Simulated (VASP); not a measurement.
Consider the following.

```
CELL_PARAMETERS angstrom
      3.66272     0.00000     0.00000
     -1.83136     3.17201     0.00000
      0.00000     0.00000    17.77545
ATOMIC_POSITIONS crystal
  Tb 0.66667 0.33333 0.91724
  Tb 0.33333 0.66667 0.08276
  Tb 0.33333 0.66667 0.41724
  Tb 0.66667 0.33333 0.58276
  Tb 0.00000 0.00000 0.25000
  Tb 0.00000 0.00000 0.75000
```

Level of theory: PBE GGA, VASP's PBE PAW potentials (set 64) (plane waves; VASP). Settings: 240 eV cut-off, 6×6×6 Γ-centred mesh, first-order Methfessel-Paxton smearing of 0.10 eV, potentials Tb_3.

The 4f electrons are frozen in the core of the lanthanide potential, so the 4f levels and their magnetism are missing, and the run is not spin-polarised. At this cut-off the stress carries a Pulay error, which pulls relaxed volumes low.  Energy and stress use the plane-wave basis of the starting cell.

### Question
The ions, cell shape and volume are relaxed. Give the cell that the relaxation ends in.

### Answer

```
CELL_PARAMETERS angstrom
      3.56814     0.00000     0.00000
     -1.78407     3.09010     0.00000
      0.00000     0.00000    17.31418
ATOMIC_POSITIONS crystal
  Tb 0.66667 0.33333 0.91682
  Tb 0.33333 0.66667 0.08318
  Tb 0.33333 0.66667 0.41682
  Tb 0.66667 0.33333 0.58318
  Tb 0.00000 0.00000 0.25000
  Tb 0.00000 0.00000 0.75000
```
Space group P6_3/mmc (194), at a tolerance of 0.03 Å.

### Question
How do energy and volume change from the first to the last step?

### Answer
The energy (σ→0) changes by -24.1 meV/atom and the volume by -7.6 %, in 7 ionic steps.

The structure comes from a computed database's Tb entry; how it stands against other phases isn't given here. This run relaxes it from a scaled cell, so the changes in energy and volume depend on that start. Symmetry was kept, so distortions that lower it aren't found. The k-mesh is coarse (spacing up to 0.34 per Å, 2π included), so the numbers may not be converged in it. The run is one of a series of settings (EDIFFG = -0.01, ENCUT = 240, IBRION = 2, ISIF = 3, ISPIN removed, the spin start removed, NSW = 50, KPOINTS 6×6×6 Γ-centred mesh, POTCAR Tb_3 (PBE.64 set) against the base run), some of them coarse on purpose.
